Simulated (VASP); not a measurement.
Method: PBEsol GGA with spin-orbit coupling, VASP's PBE PAW potentials (set 64) (plane waves; VASP).

A VASP calculation is set up with these files.

### KPOINTS
```
Automatic mesh
0
Gamma
3 3 3
0 0 0
```

**POSCAR**
```
NiPbF6
1
    2.5818690000     1.4906430000     4.8073390000
   -2.5818690000     1.4906430000     4.8073390000
    0.0000000000    -2.9812860000     4.8073390000
Ni Pb F
1 1 6
Direct
  0.0000000000   0.0000000000   0.0000000000
  0.5000000000   0.5000000000   0.5000000000
  0.3932800000   0.0891200000   0.7611100000
  0.6067200000   0.9108800000   0.2388900000
  0.7611100000   0.3932800000   0.0891200000
  0.2388900000   0.6067200000   0.9108800000
  0.0891200000   0.7611100000   0.3932800000
  0.9108800000   0.2388900000   0.6067200000
```

INCAR:
```
# general
SYSTEM       =NiPbF6
PREC         =Accurate
ENCUT        =400   # plane-wave cut-off (eV)
LREAL        =.False.   # projection in real space or not
LASPH        =.True.   # aspherical one-centre terms

# electronic loop
EDIFF        =1E-6   # SCF stop (eV)
NELM         =100   # most electronic steps
ALGO         =Normal
LMAXMIX      =4   # l cut-off of mixed one-centre charges

# smearing
ISMEAR       =-1
SIGMA        =0.02   # width (eV)

# functional
GGA          =PS
GGA_COMPAT   =.False.

# spin
LSORBIT      =.True.
LNONCOLLINEAR=.True.

# ions
ISIF         =2   # forces and stress, cell fixed

# output
LWAVE        =.False.
LCHARG       =.False.
LORBIT       =11   # lm-projected
```

POTCAR, in this order: Ni Pb_d F (PBE.64 set). Program: vasp_ncl. The INCAR's line for the spin-polarised start is left out here.

Output

File OSZICAR:
```
       N       E                     dE             d eps       ncg     rms          rms(c)
DAV:   1     0.873481536394E+03    0.87348E+03   -0.27789E+04   960   0.158E+03
DAV:   2     0.102113402363E+03   -0.77137E+03   -0.72877E+03  1024   0.492E+02
DAV:   3    -0.358422906089E+02   -0.13796E+03   -0.13296E+03  1088   0.235E+02
DAV:   4    -0.460575439378E+02   -0.10215E+02   -0.10049E+02  1288   0.682E+01
DAV:   5    -0.463684749713E+02   -0.31093E+00   -0.31012E+00  1288   0.128E+01    0.302E+01
DAV:   6    -0.546448085751E+02   -0.82763E+01   -0.83185E+01  1456   0.106E+02    0.673E+01
DAV:   7    -0.385928947738E+02    0.16052E+02   -0.25498E+01  1376   0.785E+01    0.180E+01
DAV:   8    -0.365299351908E+02    0.20630E+01   -0.57911E+00  1208   0.666E+01    0.912E+00
DAV:   9    -0.367150524204E+02   -0.18512E+00   -0.22907E+00  1296   0.101E+01    0.421E+00
DAV:  10    -0.366668030091E+02    0.48249E-01   -0.29594E-01  1400   0.700E+00    0.190E+00
DAV:  11    -0.366563783149E+02    0.10425E-01   -0.80231E-02  1312   0.371E+00    0.689E-01
DAV:  12    -0.366560946756E+02    0.28364E-03   -0.13986E-02  1496   0.153E+00    0.350E-01
DAV:  13    -0.366565772443E+02   -0.48257E-03   -0.34695E-03  1152   0.490E-01    0.153E-01
DAV:  14    -0.366567072803E+02   -0.13004E-03   -0.16465E-03  1016   0.300E-01    0.844E-02
DAV:  15    -0.366567115674E+02   -0.42870E-05   -0.14950E-03   992   0.243E-01    0.532E-02
DAV:  16    -0.366567376489E+02   -0.26082E-04   -0.12508E-03   992   0.209E-01    0.350E-02
DAV:  17    -0.366567253249E+02    0.12324E-04   -0.99936E-04   976   0.188E-01    0.188E-02
DAV:  18    -0.366567121328E+02    0.13192E-04   -0.73569E-04   976   0.168E-01    0.138E-02
DAV:  19    -0.366566932923E+02    0.18840E-04   -0.27948E-04  1008   0.108E-01    0.670E-03
DAV:  20    -0.366567004902E+02   -0.71979E-05   -0.25169E-04   976   0.105E-01    0.750E-03
DAV:  21    -0.366566906950E+02    0.97952E-05   -0.19771E-04   976   0.897E-02    0.551E-03
DAV:  22    -0.366566891606E+02    0.15344E-05   -0.76802E-05  1024   0.551E-02    0.390E-03
DAV:  23    -0.366566870316E+02    0.21290E-05   -0.33062E-05   984   0.365E-02    0.164E-03
DAV:  24    -0.366566872213E+02   -0.18974E-06   -0.16747E-05   976   0.270E-02    0.178E-03
DAV:  25    -0.366566867424E+02    0.47892E-06   -0.13168E-05   976   0.236E-02    0.106E-03
DAV:  26    -0.366566866283E+02    0.11410E-06   -0.53795E-06   976   0.156E-02
   1 F= -.36656687E+02 E0= -.36656667E+02  d E =-.388174E-04  mag=    -0.0000    -0.0000     1.9951
```

**OUTCAR**
```
------------------------ aborting loop because EDIFF is reached ----------------------------------------
  FORCE on cell =-STRESS in cart. coord.  units (eV):
  Direction    XX          YY          ZZ          XY          YZ          ZX
  --------------------------------------------------------------------------------------
  Total       -9.8807566     -9.8807598    -10.0916267      0.0003516      0.0000000      0.0000000
  in kB     -142.6057171   -142.6057626   -145.6491364      0.0050751      0.0000000      0.0000000
  external PRESSURE =    -143.6202053 kB  Pullay stress =       0.0000000 kB
  volume of cell :      111.01
      direct lattice vectors                 reciprocal lattice vectors
     2.581869000  1.490643000  4.807339000     0.193658160  0.111808573  0.069338429
    -2.581869000  1.490643000  4.807339000    -0.193658160  0.111808573  0.069338429
     0.000000000 -2.981286000  4.807339000     0.000000000 -0.223617146  0.069338429
 POSITION                                       TOTAL-FORCE (eV/Angst)
 -----------------------------------------------------------------------------------
      0.00000      0.00000      0.00000        -0.000000     -0.000000      0.000000
      0.00000      0.00000      7.21101        -0.000000     -0.000000      0.000000
      0.78530     -1.55000      5.97797        -0.287134     -0.166862     -0.140041
     -0.78530      1.55000      8.44404         0.287134      0.166862      0.140041
      0.94969      1.45509      5.97797         0.288074     -0.165235     -0.140041
     -0.94969     -1.45509      8.44404        -0.288074      0.165235      0.140041
     -1.73499      0.09491      5.97797        -0.000939      0.332097     -0.140041
      1.73499     -0.09491      8.44404         0.000939     -0.332097      0.140041
 -----------------------------------------------------------------------------------
    total drift:                               -0.000000      0.000000      0.000000
  FREE ENERGIE OF THE ION-ELECTRON SYSTEM (eV)
  ---------------------------------------------------
  free  energy   TOTEN  =       -36.6566866283 eV

  energy  without entropy=      -36.6566478109  energy(sigma->0) =      -36.65666722

 total charge

# of ion       s       p       d       tot
------------------------------------------
    1        0.289   0.371   8.085   8.745
    2        1.008   0.662  10.035  11.705
    3        1.776   4.316   0.000   6.092
    4        1.776   4.316   0.000   6.092
    5        1.776   4.316   0.000   6.092
    6        1.776   4.316   0.000   6.092
    7        1.776   4.316   0.000   6.092
    8        1.776   4.316   0.000   6.092
--------------------------------------------------
tot         11.951  26.929  18.120  57.001

 magnetization (x)

# of ion       s       p       d       tot
------------------------------------------
    1        0.000   0.000   0.000   0.000
    2        0.000   0.000   0.000   0.000
    3       -0.000   0.001   0.000   0.001
    4       -0.000   0.001   0.000   0.001
    5        0.000  -0.000   0.000  -0.000
    6        0.000  -0.000   0.000  -0.000
    7        0.000  -0.000   0.000  -0.000
    8        0.000  -0.000   0.000  -0.000
--------------------------------------------------
tot          0.000  -0.000   0.000  -0.000

 magnetization (y)

# of ion       s       p       d       tot
------------------------------------------
    1        0.000  -0.000   0.000   0.000
    2       -0.000   0.000  -0.000  -0.000
    3       -0.000  -0.000   0.000  -0.000
    4       -0.000  -0.000   0.000  -0.000
    5       -0.000   0.001   0.000   0.001
    6       -0.000   0.001   0.000   0.001
    7        0.000  -0.000   0.000  -0.000
    8        0.000  -0.000   0.000  -0.000
--------------------------------------------------
tot         -0.000  -0.000   0.000   0.000

 magnetization (z)

# of ion       s       p       d       tot
------------------------------------------
    1        0.002   0.001   1.654   1.657
    2       -0.005   0.007   0.003   0.005
    3        0.003   0.047   0.000   0.050
    4        0.003   0.047   0.000   0.050
    5        0.003   0.047   0.000   0.050
    6        0.003   0.047   0.000   0.050
    7        0.003   0.047   0.000   0.050
    8        0.003   0.047   0.000   0.050
--------------------------------------------------
tot          0.012   0.290   1.657   1.959

 Ion:    1  E_soc:     -0.0253568

 Ion:    2  E_soc:     -0.6685674

 Ion:    3  E_soc:     -0.0007330

 Ion:    4  E_soc:     -0.0007330

 Ion:    5  E_soc:     -0.0007330

 Ion:    6  E_soc:     -0.0007330

 Ion:    7  E_soc:     -0.0007330

 Ion:    8  E_soc:     -0.0007330
```
(Selected blocks of OUTCAR.)

### OUTCAR
```
 val. band max:        0.7343178664   @ k =   0.0000   0.0000   0.0000

 cond. band min:       1.0005481207   @ k =   0.0000   0.0000   0.0000


 Fermi energy:         0.8849777892

 k-point     1 :       0.0000    0.0000    0.0000
  band No.  band energies     occupation
      1     -21.9065      1.00000
      2     -21.8111      1.00000
      3     -21.4336      1.00000
      4     -21.4328      1.00000
      5     -21.3363      1.00000
      6     -21.3355      1.00000
      7     -21.2706      1.00000
      8     -21.2005      1.00000
      9     -21.1751      1.00000
     10     -21.1635      1.00000
     11     -21.0930      1.00000
     12     -21.0745      1.00000
     13     -16.4467      1.00000
     14     -16.4457      1.00000
     15     -16.4405      1.00000
     16     -16.4387      1.00000
     17     -14.0334      1.00000
     18     -14.0319      1.00000
     19     -13.9328      1.00000
     20     -13.9221      1.00000
     21     -13.9217      1.00000
     22     -13.9107      1.00000
     23      -7.6564      1.00000
     24      -7.5820      1.00000
     25      -4.8438      1.00000
     26      -4.7542      1.00000
     27      -4.6221      1.00000
     28      -4.5183      1.00000
     29      -4.2391      1.00000
     30      -4.1529      1.00000
     31      -4.0162      1.00000
     32      -4.0142      1.00000
     33      -3.4928      1.00000
     34      -3.3560      1.00000
     35      -3.3230      1.00000
     36      -3.3079      1.00000
     37      -3.2538      1.00000
     38      -3.2335      1.00000
     39      -3.0306      1.00000
     40      -3.0160      1.00000
     41      -2.9837      1.00000
     42      -2.9396      1.00000
     43      -2.8719      1.00000
     44      -2.8334      1.00000
     45      -2.1623      1.00000
     46      -2.1429      1.00000
     47      -2.0516      1.00000
     48      -2.0354      1.00000
     49      -1.7793      1.00000
     50      -1.7465      1.00000
     51      -1.7359      1.00000
...
```

At this cut-off the stress carries a Pulay error, which pulls relaxed volumes low. The run has a spin-polarised start.

The structure comes from a computed database's NiPbF6 entry; how it stands against other phases isn't given here. The cell was scaled from that entry's and not relaxed at this level, so the large negative pressure is not that of the equilibrium crystal. The k-mesh is coarse (spacing up to 0.49 per Å, 2π included), so the numbers may not be converged in it. The run is one of a series of settings (GGA_COMPAT = .FALSE., ISPIN removed, LNONCOLLINEAR = .TRUE., LSORBIT = .TRUE., another spin-polarised start, program vasp_ncl against the base run), some of them coarse on purpose.
